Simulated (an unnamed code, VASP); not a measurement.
# As in two plane-wave programs

One calculation is typed for both programs; each brings its own data sets. How far apart do they land? The cell is taken from a series of runs on this material, whose earlier steps may have relaxed, scaled, displaced or heated it; both programs get it as it stands.

Program: the unnamed code. Level of theory: plane waves, with VASP 6.6.1 beside it; PBE. Results are calculated unless marked as measured.

### 1. Starting point

The cell holds 2 atoms: 2 As. Its edges and angles: a = 3.498 Å, b = 3.498 Å, c = 26.580 Å, α = 90.0°, β = 90.0°, γ = 120.0°. Vacuum lies along c.

Structure file:

```xyz
2
Lattice="3.4981 0.0000 0.0000 -1.7490 3.0294 0.0000 0.0000 0.0000 26.5800" Properties=species:S:1:pos:R:3
As    0.0000    2.0196   10.7102
As    1.7490    1.0098    9.2898
```

### 2. VASP: zone-centre phonons, PBE, pair 1

Second derivatives magnify differences that forces hide, and they need a tight electronic threshold.

Lines of VASP's logs that name or quote its potential files are left out.

INCAR reads:

```
SYSTEM = As
PREC = Accurate
ENCUT = 500
EDIFF = 1E-08
NELM = 120
ISMEAR = 0
SIGMA = 0.01
LREAL = .FALSE.
ALGO = Normal
GGA = PE
NBANDS = 11
LORBIT = 11
LWAVE = .FALSE.
LCHARG = .FALSE.
ISIF = 2
IBRION = 8
LASPH = .TRUE.
GGA_COMPAT = .FALSE.
EFERMI = MIDGAP
NELMDL = -8
KPAR = 2
```

POSCAR reads:

```
As
1.0
    3.4980515778      0.0000000000      0.0000000000
   -1.7490257889      3.0294015301      0.0000000000
    0.0000000000      0.0000000000     26.5800000000
As
2
Direct
    0.3333333334      0.6666666668      0.4029423737
    0.6666666668      0.3333333334      0.3495030740
```

KPOINTS reads:

```
Automatic mesh
0
Gamma
9 9 1
0 0 0
```

PAW data sets: As (PBE family, release 64).

Command:

```
$ mpirun -np 2 vasp_std
```

Numbers of over 12 decimals in the logs are rounded to 6 here.

The log of the run:

```text
[banner, memory and clock lines left out]
running    2 mpi-ranks, on    1 nodes
 distrk:  each k-point on    1 cores,    2 groups
 distr:  one band on    1 cores,    1 groups

 POSCAR found type information on POSCAR As
 POSCAR found :  1 types and       2 ions
 LDA part: xc-table for (Slater+PW92), standard interpolation
 POSCAR, INCAR and KPOINTS ok, starting setup
 FFT: planning ... GRIDC
 FFT: planning ... GRID_SOFT
 FFT: planning ... GRID
 WAVECAR not read
 entering main loop
       N       E                     dE             d eps       ncg     rms          rms(c)
DAV:   1     0.655274531534E+02    0.65527E+02   -0.27965E+03   264   0.571E+02
DAV:   2    -0.316322983894E+01   -0.68691E+02   -0.61805E+02   424   0.963E+01
DAV:   3    -0.926430649940E+01   -0.61011E+01   -0.60898E+01   369   0.392E+01
DAV:   4    -0.935865464755E+01   -0.94348E-01   -0.94299E-01   401   0.534E+00
DAV:   5    -0.935924897898E+01   -0.59433E-03   -0.59432E-03   368   0.409E-01
DAV:   6    -0.935925123351E+01   -0.22545E-05   -0.22545E-05   368   0.256E-02
DAV:   7    -0.935925126771E+01   -0.34203E-07   -0.34212E-07   395   0.266E-03
DAV:   8    -0.935925126796E+01   -0.24579E-09   -0.18297E-09   379   0.148E-04    0.346E+00
DAV:   9    -0.931329744455E+01    0.45954E-01   -0.25571E-02   316   0.802E-01    0.204E+00
DAV:  10    -0.928733125321E+01    0.25966E-01   -0.53109E-02   327   0.117E+00    0.129E-01
DAV:  11    -0.928716486268E+01    0.16639E-03   -0.15236E-03   344   0.226E-01    0.308E-02
DAV:  12    -0.928702309857E+01    0.14176E-03   -0.93696E-05   380   0.506E-02    0.225E-02
DAV:  13    -0.928690497012E+01    0.11813E-03   -0.19252E-04   319   0.530E-02    0.174E-02
DAV:  14    -0.928693915159E+01   -0.34181E-04   -0.75412E-06   388   0.135E-02    0.760E-03
[...]
DAV:  18    -0.928720907251E+01   -0.16935E-04   -0.10051E-06   381   0.257E-03    0.572E-04
DAV:  19    -0.928722198330E+01   -0.12911E-04   -0.39955E-07   357   0.183E-03    0.394E-04
DAV:  20    -0.928723082550E+01   -0.88422E-05   -0.43718E-07   315   0.150E-03    0.299E-04
DAV:  21    -0.928723166545E+01   -0.83996E-06   -0.10544E-08   392   0.403E-04    0.113E-04
DAV:  22    -0.928723269549E+01   -0.10300E-05   -0.28011E-08   330   0.377E-04    0.597E-05
DAV:  23    -0.928723275616E+01   -0.60678E-07    0.11423E-10   366   0.598E-05    0.237E-05
DAV:  24    -0.928723280843E+01   -0.52272E-07   -0.56906E-11   309   0.546E-05    0.139E-05
DAV:  25    -0.928723281284E+01   -0.44084E-08    0.47284E-10   294   0.110E-05
   1 F= -.92872328E+01 E0= -.92872328E+01  d E =0.000000E+00
 Linear response reoptimize wavefunctions to high precision
DAV:   1    -0.928723281469E+01   -0.18437E-08    0.49261E-10   317   0.797E-06
DAV:   2    -0.928723281467E+01    0.12278E-10    0.49764E-10   291   0.139E-06
 Linear response DOF=           2
 Linear response progress:
  Degree of freedom:   1/  2
       N       E                     dE             d eps       ncg     rms          rms(c)
RMM:   1    -0.381288979415E-01   -0.38129E-01    0.32138E-02  2212   0.104E+00
RMM:   2    -0.369532220317E-01    0.11757E-02   -0.18033E-03  1455   0.237E-01    0.575E-02
RMM:   3    -0.369272417461E-01    0.25980E-04   -0.58467E-05  1465   0.407E-02    0.337E-02
RMM:   4    -0.369509766787E-01   -0.23735E-04   -0.24758E-06  1561   0.274E-02    0.334E-03
RMM:   5    -0.369469925776E-01    0.39841E-05    0.16274E-06  1640   0.416E-03    0.945E-04
RMM:   6    -0.369439763844E-01    0.30162E-05   -0.54450E-07  1684   0.110E-03    0.281E-04
RMM:   7    -0.369430869285E-01    0.88946E-06    0.61204E-08  1698   0.463E-04    0.438E-05
RMM:   8    -0.369431587128E-01   -0.71784E-07    0.39172E-08  1785   0.746E-05    0.220E-05
RMM:   9    -0.369431223473E-01    0.36365E-07   -0.10889E-08  1629   0.562E-05    0.284E-06
RMM:  10    -0.369431242914E-01   -0.19441E-08    0.21769E-09  1789   0.762E-06    0.161E-06
 first order change of Fermi-energy  -0.14272E+01
 force on displaced ion       1 direction 1 :  -8.490  -0.004  -0.000
 Linear response progress:
  Degree of freedom:   2/  2
       N       E                     dE             d eps       ncg     rms          rms(c)
RMM:   1    -0.693584644410E-01   -0.69358E-01    0.44621E-02   588   0.108E+00
RMM:   2    -0.679440724931E-01    0.14144E-02   -0.19846E-03   452   0.255E-01    0.923E-02
RMM:   3    -0.674859125497E-01    0.45816E-03   -0.23025E-04   478   0.744E-02    0.550E-02
RMM:   4    -0.671672707447E-01    0.31864E-03   -0.25621E-04   498   0.718E-02    0.157E-02
RMM:   5    -0.671804279127E-01   -0.13157E-04   -0.44752E-06   503   0.125E-02    0.737E-03
RMM:   6    -0.672215629974E-01   -0.41135E-04   -0.22110E-06   497   0.717E-03    0.170E-03
RMM:   7    -0.672241463726E-01   -0.25834E-05   -0.14947E-07   498   0.182E-03    0.979E-04
RMM:   8    -0.672353964323E-01   -0.11250E-04   -0.81463E-07   502   0.285E-03    0.677E-04
RMM:   9    -0.672421307700E-01   -0.67343E-05   -0.31035E-07   513   0.136E-03    0.231E-04
RMM:  10    -0.672446153800E-01   -0.24846E-05   -0.78209E-08   523   0.634E-04    0.168E-04
RMM:  11    -0.672455345837E-01   -0.91920E-06   -0.23661E-07   541   0.912E-04    0.821E-05
RMM:  12    -0.672456101610E-01   -0.75577E-07   -0.57535E-09   524   0.158E-04    0.583E-05
RMM:  13    -0.672458908513E-01   -0.28069E-06   -0.39284E-08   538   0.331E-04    0.466E-05
RMM:  14    -0.672459165562E-01   -0.25705E-07   -0.23173E-09   525   0.646E-05    0.265E-05
RMM:  15    -0.672459592909E-01   -0.42735E-07    0.61612E-09   532   0.862E-05    0.141E-05
RMM:  16    -0.672460340592E-01   -0.74768E-07    0.40326E-08   535   0.263E-05    0.890E-06
RMM:  17    -0.672460287111E-01    0.53481E-08    0.12108E-08   534   0.283E-05    0.295E-06
 first order change of Fermi-energy   0.30836E+01
 force on displaced ion       1 direction 3 :   0.000  -0.000 -13.958
 Linear response finished
```

Parts of OUTCAR (step 2):

```text
ion  position               nearest neighbor table
   1  0.333  0.667  0.403-   2 2.47   2 2.47   2 2.47
   2  0.667  0.333  0.350-   1 2.47   1 2.47   1 2.47

  LATTYP: Found a hexagonal cell.
 ALAT       =     3.4980515778
 C/A-ratio  =     7.5985157476

 Subroutine GETGRP returns: Found 12 space group operations
 (whereof  6 operations were pure point group operations)

The static configuration has the point symmetry C_3v.
 The point group associated with its full space group is D_3d.

 Found     12 irreducible k-points:

   k-points           NKPTS =     12   k-points in BZ     NKDIM =     12   number of bands    NBANDS=     11

   dimension x,y,z NGX =    28 NGY =   28 NGZ =  196
   dimension x,y,z NGXF=    56 NGYF=   56 NGZF=  392

   ENCUT  =  500.0 eV  36.75 Ry    6.06 a.u.   6.38  6.38 48.46*2*pi/ulx,y,z

   NELECT =      10.0000    total number of electrons

 k-points in reciprocal lattice and weights: Automatic mesh
   0.00000000  0.00000000  0.00000000       0.012
   0.11111111 -0.00000000  0.00000000       0.074
   0.22222222  0.00000000  0.00000000       0.074
   0.33333333  0.00000000  0.00000000       0.074
   0.44444444  0.00000000  0.00000000       0.074
   0.11111111  0.11111111  0.00000000       0.074
   0.22222222  0.11111111  0.00000000       0.148
   0.33333333  0.11111111  0.00000000       0.148
   0.44444444  0.11111111  0.00000000       0.074
   0.22222222  0.22222222  0.00000000       0.074
   0.33333333  0.22222222  0.00000000       0.148
   0.33333333  0.33333333  0.00000000       0.025

 average (electrostatic) potential at core
       1 -58.0277       2 -58.0277

  Total        1.4861250      1.4861250      0.1356293      0.0000000      0.0000000     -0.0000000
  in kB        8.4533315      8.4533315      0.7714827      0.0000000      0.0000000     -0.0000000
  external PRESSURE =       5.8927152 kB  Pullay stress =       0.0000000 kB

  energy-cutoff  :      500.00
  volume of cell :      281.67
      direct lattice vectors                 reciprocal lattice vectors
     3.498051578  0.000000000  0.000000000     0.285873429  0.165049101  0.000000000
    -1.749025789  3.029401530  0.000000000     0.000000000  0.330098203  0.000000000
     0.000000000  0.000000000 26.580000000     0.000000000  0.000000000  0.037622272

 POSITION                                       TOTAL-FORCE (eV/Angst)
 -----------------------------------------------------------------------------------
      0.00000      2.01960     10.71021        -0.000000      0.000000      0.097129
      1.74903      1.00980      9.28979         0.000000     -0.000000     -0.097129
 -----------------------------------------------------------------------------------
    total drift:                               -0.000000     -0.000000     -0.000001

 Eigenvectors and eigenvalues of the dynamical matrix
 ----------------------------------------------------

   1 f  =    9.542821 THz    59.959314 2PiTHz  318.314251 cm-1    39.465919 meV
             X         Y         Z           dx          dy          dz
      0.000000  2.019601 10.710208     0.000000   -0.000000   -0.707107
      1.749026  1.009801  9.289792     0.000000    0.000000    0.707107

   2 f  =    7.442225 THz    46.760877 2PiTHz  248.245895 cm-1    30.778554 meV
             X         Y         Z           dx          dy          dz
      0.000000  2.019601 10.710208    -0.707107    0.000000   -0.000000
      1.749026  1.009801  9.289792     0.707107    0.000000    0.000000

   3 f  =    7.442225 THz    46.760877 2PiTHz  248.245895 cm-1    30.778554 meV
             X         Y         Z           dx          dy          dz
      0.000000  2.019601 10.710208     0.000000   -0.707107    0.000000
      1.749026  1.009801  9.289792     0.000000    0.707107    0.000000

   4 f  =    0.000000 THz     0.000000 2PiTHz    0.000002 cm-1     0.000000 meV
             X         Y         Z           dx          dy          dz
      0.000000  2.019601 10.710208     0.229657   -0.668773    0.000000
      1.749026  1.009801  9.289792     0.229657   -0.668773    0.000000

   5 f  =    0.000000 THz     0.000000 2PiTHz    0.000002 cm-1     0.000000 meV
             X         Y         Z           dx          dy          dz
      0.000000  2.019601 10.710208     0.000000   -0.000000   -0.707107
      1.749026  1.009801  9.289792     0.000000    0.000000   -0.707107

   6 f/i=    0.000000 THz     0.000001 2PiTHz    0.000003 cm-1     0.000000 meV
             X         Y         Z           dx          dy          dz
      0.000000  2.019601 10.710208     0.668773    0.229657   -0.000000
      1.749026  1.009801  9.289792     0.668773    0.229657    0.000000

 ELASTIC MODULI CONTR FROM IONIC RELAXATION (kBar)
 Direction    XX          YY          ZZ          XY          YZ          ZX
 --------------------------------------------------------------------------------
 XX         -30.9817    -10.5359    -57.3656     -0.0000    -29.9445     -0.0000
 YY         -10.5359    -30.9817    -57.3656      0.0000     29.9445      0.0000
 ZZ         -57.3656    -57.3656   -158.5260     -0.0000      0.0000      0.0000
 XY          -0.0000      0.0000      0.0000    -10.2229     -0.0000    -30.7016
 YZ         -29.9445     29.9445      0.0000     -0.0000    -87.7119     -0.0000
 ZX          -0.0000      0.0000      0.0000    -30.7016     -0.0000    -92.2031
 --------------------------------------------------------------------------------
```

### 3. The unnamed code: zone-centre phonons, PBE, pair 1

The unnamed code runs on its PAW soft_1 files.

The same cell, functional and mesh now go to the unnamed code, which takes its cutoff from its data sets.

input.yaml reads:

```yaml
crystal:
  lattice:
    - [3.4980515778, 0.0, 0.0]
    - [-1.7490257889, 3.0294015301, 0.0]
    - [0.0, 0.0, 26.58]
  atoms:
    - { symbol: As, position: [0.3333333333, 0.6666666667, 0.4029423737] }
    - { symbol: As, position: [0.6666666667, 0.3333333333, 0.349503074] }
  periodic: [true, true, false]
kpoints:
  mp_grid: { grid: [9, 9, 1] }
hamiltonian:
  xc: pbe
  pseudopotentials: { kind: paw, paw: { folder: soft_1 } }
scf:
  occupations: { method: fixed }
output:
  eigenvalues: true
phonons:
  method: dfpt
```

Command:

```
$ dft run input.yaml --threads 4 --pin off --max-ram 16384MiB --backend cpu --events-out ev --progress --plain --runs-dir out
```

The log of the run:

```text
Warning: crystal.symmetry: narrowed to the stabiliser of the run's FFT grids — unitary ops 12 → 6. A phonons.method: dfpt run fills in the rows of the dynamical matrix that it does not solve by its symmetry operations, which is exact only for operations that map its FFT grids onto themselves: filled in by any other, the frequencies could depend on the order in which like atoms are typed, or, by more than the grids' own error, on where the crystal sits among the grids' points. Excluded: 6 operations. The run can therefore solve more perturbations, solve them on more k-points, or both, and cost more. [rest of the remark cut]
Engine: dft, x86_64-unknown-linux-gnu
Pseudopotentials: kind: paw
Pseudopotential: As, paw, valence charge 15, recommended cutoff 420 eV (normal), soft_1/As.paw
Functional definition: PBE
  parameter kappa = 0.804
  parameter beta = 0.066725
  exchange = pbe_x(kappa = kappa, mu = beta*pi^2/3)
  correlation = pbe_c(beta = beta)
Crystal: 2 atoms, lattice volume = 281.668 Å³
Basis set: ecut = 420 eV, 5459 PW (Γ), exchange–correlation on 48×48×360 points (8 copies of the dense FFT grid, shifted against one another)
Bands: 19, of which v1, the nominal top of the filled ones, is band 15 counted from 1 (14 counted from 0)
Symmetry: 12 space group operations
k-points: 25 of 81 (irreducible under 2 space group operations, time reversal used)
Non-local potential: As, projectors of the file, l = 0: 2, l = 1: 2, l = 2: 3, l = 3: 1
PAW form: soft (Blöchl's): semilocal exchange-correlation on the pseudo side does not see the compensation charge
PAW one-centre angular grid: As, 590 points (default); XC on 64 Gauss nodes
Initial density: superposition of atomic densities (neutral atoms: chi_scale 0, normalization atom)
Initial wavefunctions: pseudopotential atomic-orbital guess
Functional: x = pbe(κ = 0.804, μ = 0.219515), c = pbe(β = 0.066725)
iter 1 solved again at ethr=1.03e-3 eV; its pass at ethr=3.10e-3 eV (dr2=3.09e-1 eV) is discarded
SCF iter   1: F=—  HF=-9712.292480 eV  |F-HF|=—  |Δ(HF+E_count)|=         —  Δρ=1.13e-2  dr2=3.12e-1  ethr=1.03e-3  ⟨swp⟩=2.0  Hψ=3045  notcnv=0  defer=37
preconditioner: auto → none  [insulator: Δε(μ)=1.443 eV  Ē_g=9.811 eV  n_scr=14 (ndim 8)  ℏωp=7.0 eV  f_vac=0.785  ε∞_Penn≈1.5]
SCF iter   2: F=—  HF=-9712.241864 eV  |F-HF|=—  |Δ(HF+E_count)|=   5.06e-2  Δρ=5.31e-3  dr2=4.99e-2  ethr=1.03e-3  ⟨swp⟩=3.2  Hψ=670  notcnv=0  defer=46
SCF iter   3: F=—  HF=-9712.239203 eV  |F-HF|=—  |Δ(HF+E_count)|=   2.66e-3  Δρ=1.17e-3  dr2=4.44e-3  ethr=1.66e-4  ⟨swp⟩=3.6  Hψ=1037  notcnv=0  defer=48
SCF iter   4: F=—  HF=-9712.238043 eV  |F-HF|=—  |Δ(HF+E_count)|=   1.16e-3  Δρ=3.18e-4  dr2=8.08e-5  ethr=1.48e-5  ⟨swp⟩=4.8  Hψ=1114  notcnv=0  defer=48
SCF iter   5: F=—  HF=-9712.238077 eV  |F-HF|=—  |Δ(HF+E_count)|=   3.43e-5  Δρ=3.56e-5  dr2=1.23e-6  ethr=2.69e-7  ⟨swp⟩=2.5  Hψ=704  notcnv=0  defer=48
SCF iter   6: F=—  HF=-9712.238082 eV  |F-HF|=—  |Δ(HF+E_count)|=   4.73e-6  Δρ=2.28e-6  dr2=1.19e-8  ethr=4.10e-9  ⟨swp⟩=3.6  Hψ=1050  notcnv=0  defer=46
SCF iter   7: F=—  HF=-9712.238082 eV  |F-HF|=—  |Δ(HF+E_count)|=   1.52e-8  Δρ=8.11e-7  dr2=1.70e-9  ethr=3.98e-11  ⟨swp⟩=3.0  Hψ=951  notcnv=0  defer=46
SCF iter   8: F=-9712.238082 eV  HF=-9712.238082 eV  |F-HF|=1.46e-11  |Δ(HF+E_count)|=   1.12e-9  Δρ=2.10e-7  dr2=6.44e-11  ethr=1.00e-12  ⟨swp⟩=17.1  Hψ=5232  notcnv=0
SCF 1 converged in 8 iterations: F = -9712.238082 eV  dr2 = 6.44e-11
  greatest PAW one-centre occupation: 0.999 electrons in one spin orbital (limit 2), on the As atom at site 1 (counted from 0), in its partial waves of l = 2
DFPT response loops at Γ: preconditioner auto → none (the input reference at scf.mixing.eps_inf says where Resta's filter doesn't serve); β = 0.50; Broyden in place of MSR1
SCF converged after 8 iterations
Free energy (F): -9712.238082 eV
Harris-Foulkes:  -9712.238082 eV  (|F-HF|=1.46e-11)
Internal energy: -9712.238082 eV  (E = F + TS)
E sigma→0 (E₀):  -9712.238082 eV
Fermi energy:    -4.960291 eV
--- Per-component energies (eV) ---
  E_band       = -913.108548
  E_kinetic    = 193.521520
  E_local      = -47492.618466  (includes V_loc(G=0)·N_el)
  E_nonlocal   = -785.895752
  E_hartree    = 23771.406266
  E_xc         = -140.163525
  E_vxc        = -146.469982  (∫ρ·V_xc dr)
  E_paw        = -4026.736807  (= ΣΔE_a)
  E_vpaw       = -224.458613  (= ΣTr[D̂ρ^β])
  E_aug_tail   = -0.000013  (compensation charges beyond the density's cutoff)
  E_ewald      = 18768.248694
  E_smearing   = -0.000000  (= −TS)
  E_closure    = 0.000000  (closes the sum)
  Σ components = -9712.238082   (vs F -9712.238082, Δ=0.00e0)
--- Band table (eV; the first three rows and the last of 25) ---
  k-point 0: bands = [... 11 lower, -12.6895, -6.1515, -4.9603, -4.9603, -2.7412, -1.4708, -1.4708, -0.5113]
  k-point 1: bands = [... 11 lower, -12.6313, -6.4270, -6.0508, -5.3512, -2.3214, -1.3353 (-1.3353°), -1.1078, -0.1927]
  k-point 2: bands = [... 11 lower, -12.6111, -8.2836, -6.0727, -5.8744, -3.2726, -0.6741 (-0.6741°), -0.6360, 0.2091]
  k-point 24: bands = [... 11 lower, -13.4786, -8.6974, -8.6671, -6.1362, -2.3559, -2.1751, -0.0782, 1.7179]
  ° read free of the cell's end (the report's vacuum.weakly_bound_levels)
--- Phonons (Γ-DFPT): 4 representative perturbations + reference, on 25 of 81 k-points (Σ response iterations 15) ---
  ASR residual: 2.774e-4 → 0.000e0 eV/Å²; symmetrization residual: 1.063e-5 eV/Å²
  The last average, over the group as it would stand without the narrowing to the FFT grids, took up to 5.329e-15 eV/Å² of the zone centre's force constants
  ASR residual per site (eV/Å²): 2.74e-4 2.77e-4
  Γ frequencies (cm⁻¹): 0.00 0.00 0.00 245.20 245.20 314.38
  non-analytic LO–TO correction: not included (Born effective charges unavailable; polar crystals: no LO–TO splitting at Γ)
```

Elapsed: 11 s, on 4 threads of Intel Xeon Platinum 8488C (Sapphire Rapids), shared host; peak memory 0.93 GiB.

In the SCF lines HF is the Harris–Foulkes energy and dr2 the Hartree energy of the density residual, in eV; the loop may stop once dr2 is under the threshold and the program's other checks hold. Hψ counts applications of the Hamiltonian.

### 4. Comparison

Known differences besides the potentials themselves: fixed occupations in the unnamed code, narrow Gaussian smearing in VASP; the unnamed code cuts the interaction across the vacuum, VASP repeats the sheet without a dipole correction; the data sets hold 30 valence electrons in the unnamed code (on its PAW soft_1 files) and 10 in VASP; the cutoff is 420 eV in the unnamed code and 500 eV in VASP. Total energies have different zeros and are not compared.

Compared:

```csv
quantity,unnamed code,VASP,difference
optical mode 1 to 2 (cm⁻¹),245.2,248.2,-1.23 %
optical mode 3 (cm⁻¹),314.4,318.3,-1.24 %
```

Modes are paired by rising frequency, not by their patterns, so a pair may set unlike modes beside each other; they are those without the splitting of longitudinal modes. Where the cell holds vacuum, a pressure given here is an average over it and none of the material.

(Continued in part 2 of 2.)

[Lines on the potential files, build, host, timing and source positions are cut from VASP's logs without a mark.]

[Logs are printed without paths, hosts, clocks, repeated set-up lines and the standing remarks that a program may print on its own settings, such as how far it seeks lower states.]

[Hosts, paths, dates, database ids (printed as entryN), source tags and the programs' standing remarks are cut or masked in the printed files.]

[VASP runs that did not converge can be left out without a line of their own.]
